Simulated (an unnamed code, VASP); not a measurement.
# Ni (Ni(100) film of 2 layers): VASP beside the unnamed code, part 2 of 2

Aim: how closely do two programs agree when they are given the same cell, functional and k mesh? The cell is taken from a series of runs on this material, whose earlier steps may have relaxed, scaled, displaced or heated it; both programs get it as it stands.

VASP 6.6.1 and the unnamed code.

So far: The starting structure; the unnamed code: zone-centre phonons, PBEsol.

## 3. VASP: zone-centre phonons, PBEsol

Level of this step: PBEsol, spin-polarised from a ferromagnetic start; plane waves and PAW (Ni) (VASP).

The same cell, functional, mesh and smearing now go to VASP, with its own data sets.

Lines of VASP's logs that name or quote its potential files are left out.

INCAR reads:

```
SYSTEM = Ni
PREC = Accurate
ENCUT = 600
EDIFF = 1E-08
NELM = 200
ISMEAR = 0
SIGMA = 0.15
LREAL = .FALSE.
ALGO = Normal
GGA = PS
NBANDS = 18
ISPIN = 2
MAGMOM = 0.73 0.73
LASPH = .TRUE.
LMAXMIX = 4
LORBIT = 11
LWAVE = .FALSE.
LCHARG = .FALSE.
ISIF = 2
IBRION = 8
GGA_COMPAT = .FALSE.
NELMDL = -8
KPAR = 2
```

POSCAR reads:

```
Ni
1.0
    2.3500444385      0.0000000000      0.0000000000
    0.0000000000      2.3500444385      0.0000000000
    0.0000000000      0.0000000000     27.3200001408
Ni
2
Direct
    1.0000000000      1.0000000000      0.2021776894
    0.5000000000      0.5000000000      0.2648794092
```

KPOINTS reads:

```
Automatic mesh
0
Gamma
6 6 1
0 0 0
```

PAW data sets: Ni (PBE family, release 64).

The run is started by

```console
$ mpirun -np 2 vasp_std
```

Numbers of over 12 decimals in the logs are rounded to 6 here.

The log of the run:

```text
[banner, memory and clock lines left out]
running    2 mpi-ranks, on    1 nodes
 distrk:  each k-point on    1 cores,    2 groups
 distr:  one band on    1 cores,    1 groups

 POSCAR found type information on POSCAR Ni
 POSCAR found :  1 types and       2 ions
|                                                                             |
|               ----> ADVICE to this user running VASP <----                  |
|                                                                             |
|     You enforced a specific xc type in the INCAR file but a different       |
|     [... a line on the potential file left out ...]
|     I HOPE YOU KNOW WHAT YOU ARE DOING!                                     |
|                                                                             |

 LDA part: xc-table for (Slater+PW92), standard interpolation
 POSCAR, INCAR and KPOINTS ok, starting setup
 FFT: planning ... GRIDC
 FFT: planning ... GRID_SOFT
 FFT: planning ... GRID
 WAVECAR not read
 entering main loop
       N       E                     dE             d eps       ncg     rms          rms(c)
DAV:   1     0.116724395135E+03    0.11672E+03   -0.82892E+03   720   0.100E+03
DAV:   2    -0.740736519300E+01   -0.12413E+03   -0.11741E+03   780   0.225E+02
DAV:   3    -0.122496413464E+02   -0.48423E+01   -0.47924E+01   874   0.600E+01
DAV:   4    -0.123102248463E+02   -0.60583E-01   -0.60573E-01   980   0.753E+00
DAV:   5    -0.123109726113E+02   -0.74776E-03   -0.74775E-03   934   0.558E-01
DAV:   6    -0.123109927076E+02   -0.20096E-04   -0.20097E-04   994   0.766E-02
DAV:   7    -0.123109931685E+02   -0.46091E-06   -0.46064E-06   962   0.107E-02
DAV:   8    -0.123109931859E+02   -0.17408E-07   -0.17608E-07   916   0.156E-03    0.136E+01
DAV:   9    -0.115221198009E+02    0.78887E+00   -0.17204E+01   870   0.652E+01    0.984E+00
DAV:  10    -0.104967926200E+02    0.10253E+01   -0.51280E+00   912   0.299E+01    0.277E+00
DAV:  11    -0.104294147617E+02    0.67378E-01   -0.14434E-01   786   0.340E+00    0.134E+00
DAV:  12    -0.104080564611E+02    0.21358E-01   -0.18290E-02   924   0.129E+00    0.492E-01
DAV:  13    -0.103958998191E+02    0.12157E-01   -0.42869E-03   816   0.692E-01    0.119E-01
DAV:  14    -0.104065485504E+02   -0.10649E-01   -0.31537E-03   788   0.317E-01    0.916E-02
[...]
DAV:  32    -0.104556919921E+02   -0.65587E-06   -0.23345E-09   596   0.130E-04    0.490E-05
DAV:  33    -0.104556926235E+02   -0.63140E-06   -0.19332E-09   608   0.944E-05    0.259E-05
DAV:  34    -0.104556928983E+02   -0.27487E-06   -0.30646E-10   576   0.557E-05    0.134E-05
DAV:  35    -0.104556930390E+02   -0.14065E-06   -0.12507E-10   566   0.346E-05    0.101E-05
DAV:  36    -0.104556931053E+02   -0.66331E-07   -0.12293E-10   592   0.310E-05    0.702E-06
DAV:  37    -0.104556931572E+02   -0.51866E-07   -0.19050E-11   594   0.207E-05    0.431E-06
DAV:  38    -0.104556931805E+02   -0.23365E-07   -0.12273E-11   572   0.189E-05    0.256E-06
DAV:  39    -0.104556931872E+02   -0.66693E-08    0.15373E-11   580   0.115E-05
   1 F= -.10455693E+02 E0= -.10444056E+02  d E =-.232750E-01  mag=     1.3556
 Linear response reoptimize wavefunctions to high precision
DAV:   1    -0.104556931916E+02   -0.44156E-08    0.25998E-12   602   0.110E-05
DAV:   2    -0.104556931916E+02   -0.54570E-11    0.15863E-11   578   0.291E-06
 Linear response DOF=           2
 Linear response progress:
  Degree of freedom:   1/  2
       N       E                     dE             d eps       ncg     rms          rms(c)
RMM:   1    -0.177691919097E+00   -0.17769E+00   -0.10063E-01  1950   0.252E+00
RMM:   2    -0.175410924855E+00    0.22810E-02   -0.30403E-03  1564   0.732E-01    0.309E-01
RMM:   3    -0.175028847664E+00    0.38208E-03   -0.89835E-04  1769   0.231E-01    0.156E-01
RMM:   4    -0.174921599487E+00    0.10725E-03   -0.77483E-05  1847   0.711E-02    0.599E-02
RMM:   5    -0.175101161194E+00   -0.17956E-03   -0.21424E-04  1766   0.151E-01    0.293E-01
RMM:   6    -0.174820458901E+00    0.28070E-03   -0.10163E-04  1755   0.147E-01    0.204E-02
RMM:   7    -0.174843713534E+00   -0.23255E-04   -0.37329E-05  2022   0.414E-02    0.731E-03
RMM:   8    -0.174844752171E+00   -0.10386E-05   -0.14257E-06  2029   0.101E-02    0.396E-03
RMM:   9    -0.174842095137E+00    0.26570E-05    0.43013E-07  1869   0.320E-03    0.243E-03
RMM:  10    -0.174839873082E+00    0.22221E-05   -0.89014E-08  2051   0.163E-03    0.622E-04
RMM:  11    -0.174838327032E+00    0.15460E-05   -0.26647E-08  2075   0.639E-04    0.127E-04
RMM:  12    -0.174837355221E+00    0.97181E-06   -0.14613E-09  2113   0.208E-04    0.159E-04
RMM:  13    -0.174836905434E+00    0.44979E-06    0.13979E-08  2001   0.128E-04    0.430E-05
RMM:  14    -0.174836765163E+00    0.14027E-06   -0.17127E-09  2188   0.504E-05    0.125E-05
RMM:  15    -0.174836750562E+00    0.14602E-07   -0.12248E-09  2164   0.198E-05    0.731E-06
RMM:  16    -0.174836753635E+00   -0.30739E-08   -0.22168E-09  2141   0.118E-05    0.429E-06
 first order change of Fermi-energy  -0.14676E-02
 force on displaced ion       1 direction 1 :  -3.780   0.000  -0.001
 Linear response progress:
  Degree of freedom:   2/  2
       N       E                     dE             d eps       ncg     rms          rms(c)
RMM:   1    -0.217482861589E+00   -0.21748E+00   -0.11431E-01  1190   0.278E+00
RMM:   2    -0.215018424653E+00    0.24644E-02   -0.35114E-03   988   0.779E-01    0.441E-01
RMM:   3    -0.232532166355E+00   -0.17514E-01   -0.98841E-03  1219   0.115E+00    0.243E+00
RMM:   4    -0.214968475044E+00    0.17564E-01   -0.96666E-03  1187   0.107E+00    0.272E-01
RMM:   5    -0.214963266258E+00    0.52088E-05   -0.29442E-04  1207   0.182E-01    0.119E-01
RMM:   6    -0.215259404283E+00   -0.29614E-03   -0.14441E-04  1285   0.109E-01    0.324E-02
RMM:   7    -0.215288676823E+00   -0.29273E-04   -0.16549E-05  1217   0.436E-02    0.988E-03
RMM:   8    -0.215277981382E+00    0.10695E-04   -0.30706E-06  1287   0.157E-02    0.895E-03
RMM:   9    -0.215261001346E+00    0.16980E-04   -0.17581E-06  1194   0.897E-03    0.446E-03
RMM:  10    -0.215250358915E+00    0.10642E-04   -0.10936E-06  1242   0.456E-03    0.373E-03
RMM:  11    -0.215249420289E+00    0.93863E-06   -0.63335E-07  1322   0.292E-03    0.262E-03
RMM:  12    -0.215248245039E+00    0.11753E-05   -0.27899E-06  1243   0.498E-03    0.137E-03
RMM:  13    -0.215251248126E+00   -0.30031E-05   -0.10166E-06  1338   0.253E-03    0.768E-04
RMM:  14    -0.215253142457E+00   -0.18943E-05   -0.27959E-07  1332   0.129E-03    0.732E-04
[...]
RMM:  21    -0.215251035181E+00   -0.58508E-07   -0.14166E-09  1427   0.116E-04    0.282E-05
RMM:  22    -0.215251065014E+00   -0.29833E-07   -0.47764E-10  1418   0.599E-05    0.132E-05
RMM:  23    -0.215251087868E+00   -0.22854E-07   -0.15487E-10  1412   0.302E-05    0.133E-05
RMM:  24    -0.215251136636E+00   -0.48768E-07   -0.37145E-10  1429   0.385E-05    0.486E-06
RMM:  25    -0.215251161981E+00   -0.25345E-07   -0.16276E-10  1404   0.221E-05    0.320E-06
RMM:  26    -0.215251180694E+00   -0.18713E-07   -0.13180E-10  1407   0.176E-05    0.224E-06
RMM:  27    -0.215251191060E+00   -0.10366E-07   -0.91314E-11  1315   0.114E-05    0.161E-06
RMM:  28    -0.215251193852E+00   -0.27925E-08   -0.58536E-11  1289   0.890E-06    0.150E-06
 first order change of Fermi-energy  -0.31095E+00
 force on displaced ion       1 direction 3 :   0.000   0.000  -7.059
 Linear response finished
```

Parts of OUTCAR (step 3):

```text
ion  position               nearest neighbor table
   1  0.000  0.000  0.202-   2 2.39   2 2.39   2 2.39   2 2.39
   2  0.500  0.500  0.265-   1 2.39   1 2.39   1 2.39   1 2.39

  LATTYP: Found a simple tetragonal cell.
 ALAT       =     2.3500444385
 C/A-ratio  =    11.6253121402

 Subroutine GETGRP returns: Found 16 space group operations
 (whereof  8 operations were pure point group operations)

The static configuration has the point symmetry C_4v.
 The point group associated with its full space group is D_4h.

 Found     10 irreducible k-points:

   k-points           NKPTS =     10   k-points in BZ     NKDIM =     10   number of bands    NBANDS=     18

   dimension x,y,z NGX =    20 NGY =   20 NGZ =  224
   dimension x,y,z NGXF=    40 NGYF=   40 NGZF=  448

   ENCUT  =  600.0 eV  44.10 Ry    6.64 a.u.   4.69  4.69 54.56*2*pi/ulx,y,z

   NELECT =      20.0000    total number of electrons

 k-points in reciprocal lattice and weights: Automatic mesh
   0.00000000  0.00000000  0.00000000       0.028
   0.16666667  0.00000000  0.00000000       0.111
   0.33333333  0.00000000  0.00000000       0.111
   0.50000000  0.00000000  0.00000000       0.056
   0.16666667  0.16666667  0.00000000       0.111
   0.33333333  0.16666667  0.00000000       0.222
   0.50000000  0.16666667  0.00000000       0.111
   0.33333333  0.33333333  0.00000000       0.111
   0.50000000  0.33333333  0.00000000       0.111
   0.50000000  0.50000000  0.00000000       0.028

 average (electrostatic) potential at core
       1 -94.0694       2 -94.0694

  Total       -0.0201835     -0.0201835     -0.0355464      0.0000000     -0.0000000      0.0000000
  in kB       -0.2143256     -0.2143256     -0.3774620      0.0000000     -0.0000000      0.0000000
  external PRESSURE =      -0.2687044 kB  Pullay stress =       0.0000000 kB

  energy-cutoff  :      600.00
  volume of cell :      150.88
      direct lattice vectors                 reciprocal lattice vectors
     2.350044438  0.000000000  0.000000000     0.425523868  0.000000000  0.000000000
     0.000000000  2.350044438  0.000000000     0.000000000  0.425523868  0.000000000
     0.000000000  0.000000000 27.320000141     0.000000000  0.000000000  0.036603221

 POSITION                                       TOTAL-FORCE (eV/Angst)
 -----------------------------------------------------------------------------------
      0.00000      0.00000      5.52349        -0.000000      0.000000      0.012967
      1.17502      1.17502      7.23651         0.000000     -0.000000     -0.012967
 -----------------------------------------------------------------------------------
    total drift:                               -0.000000     -0.000000     -0.000205

 Eigenvectors and eigenvalues of the dynamical matrix
 ----------------------------------------------------

   1 f  =    7.667646 THz    48.177240 2PiTHz  255.765136 cm-1    31.710821 meV
             X         Y         Z           dx          dy          dz
      0.000000  0.000000  5.523495     0.000000   -0.000000   -0.707107
      1.175022  1.175022  7.236505     0.000000    0.000000    0.707107

   2 f  =    5.611107 THz    35.255625 2PiTHz  187.166382 cm-1    23.205663 meV
             X         Y         Z           dx          dy          dz
      0.000000  0.000000  5.523495     0.000000   -0.707107    0.000000
      1.175022  1.175022  7.236505     0.000000    0.707107    0.000000

   3 f  =    5.611107 THz    35.255625 2PiTHz  187.166382 cm-1    23.205663 meV
             X         Y         Z           dx          dy          dz
      0.000000  0.000000  5.523495     0.707107    0.000000    0.000000
      1.175022  1.175022  7.236505    -0.707107    0.000000    0.000000

   4 f  =    0.000000 THz     0.000001 2PiTHz    0.000003 cm-1     0.000000 meV
             X         Y         Z           dx          dy          dz
      0.000000  0.000000  5.523495    -0.000000    0.647114    0.285032
      1.175022  1.175022  7.236505    -0.000000    0.647114    0.285032

   5 f  =    0.000000 THz     0.000000 2PiTHz    0.000000 cm-1     0.000000 meV
             X         Y         Z           dx          dy          dz
      0.000000  0.000000  5.523495     0.707107    0.000000    0.000000
      1.175022  1.175022  7.236505     0.707107    0.000000    0.000000

   6 f/i=    0.000000 THz     0.000001 2PiTHz    0.000003 cm-1     0.000000 meV
             X         Y         Z           dx          dy          dz
      0.000000  0.000000  5.523495     0.000000   -0.285032    0.647114
      1.175022  1.175022  7.236505     0.000000   -0.285032    0.647114

 ELASTIC MODULI CONTR FROM IONIC RELAXATION (kBar)
 Direction    XX          YY          ZZ          XY          YZ          ZX
 --------------------------------------------------------------------------------
 XX        -106.9499   -106.9499   -153.1772      0.0000      0.0000     -0.0000
 YY        -106.9499   -106.9499   -153.1772      0.0000      0.0000     -0.0000
 ZZ        -153.1772   -153.1772   -219.3854      0.0000      0.0000     -0.0000
 XY           0.0000      0.0000      0.0000      0.0000      0.0000      0.0000
 YZ           0.0000      0.0000      0.0000      0.0000   -123.0284      0.0000
 ZX          -0.0000     -0.0000     -0.0000      0.0000      0.0000   -101.9542
 --------------------------------------------------------------------------------

 magnetization (x)
# of ion       s       p       d       tot
------------------------------------------
    1       -0.005  -0.021   0.722   0.696
    2       -0.005  -0.021   0.722   0.696
--------------------------------------------------
tot         -0.011  -0.043   1.445   1.391
```

## 4. Differences

Known differences besides the potentials themselves: VASP starts from the moments at which the unnamed code ended; the unnamed code cuts the interaction across the vacuum, VASP repeats the sheet without a dipole correction; VASP's run holds the zone centre alone; the data sets hold 36 valence electrons in the unnamed code (on its default PAW (the set named soft_2) files) and 20 in VASP; the cutoff is 420 eV in the unnamed code and 600 eV in VASP; the unnamed code makes its cores anew for this functional, VASP keeps those of its PBE data sets. Total energies have different zeros and are not compared.

Both answers:

| quantity | unnamed code | VASP | difference |
| --- | --- | --- | --- |
| optical mode 1 to 2 (cm⁻¹) | 190.2 | 187.2 | +1.61 % |
| optical mode 3 (cm⁻¹) | 256.6 | 255.8 | +0.32 % |

Modes are paired by rising frequency, not by their patterns, so a pair may set unlike modes beside each other; they are those without the splitting of longitudinal modes. Moments aren't recorded for both runs of this pair, so they may hold unlike magnetic states. Where the cell holds vacuum, a pressure given here is an average over it and none of the material.

## 5. Summary of results

* r.m.s. difference of the optical zone-centre modes, each program's sorted by frequency (zone-centre phonons, PBEsol): 2.5 cm⁻¹
* difference in optical mode 1 to 2 (zone-centre phonons, PBEsol): +1.6 %

In words: The r.m.s. difference of the optical zone-centre modes, each program's sorted by frequency is 2.5 cm⁻¹ (zone-centre phonons, PBEsol). The data sets hold unlike numbers of valence electrons (36 in the unnamed code and 20 in VASP), so part of the differences may come from the potentials. Among the rows given in per cent, the largest difference of the zone-centre phonons, PBEsol pair is in optical mode 1 to 2, +1.6 %. How closely two codes agree says nothing of how well the functional describes the real material.

[Lines on the potential files, build, host, timing and source positions are cut from VASP's logs without a mark.]

[Logs are printed without paths, hosts, clocks, repeated set-up lines and the standing remarks that a program may print on its own settings, such as how far it seeks lower states.]

[Hosts, paths, dates, database ids (printed as entryN), source tags and the programs' standing remarks are cut or masked in the printed files.]

[VASP runs that did not converge can be left out without a line of their own.]
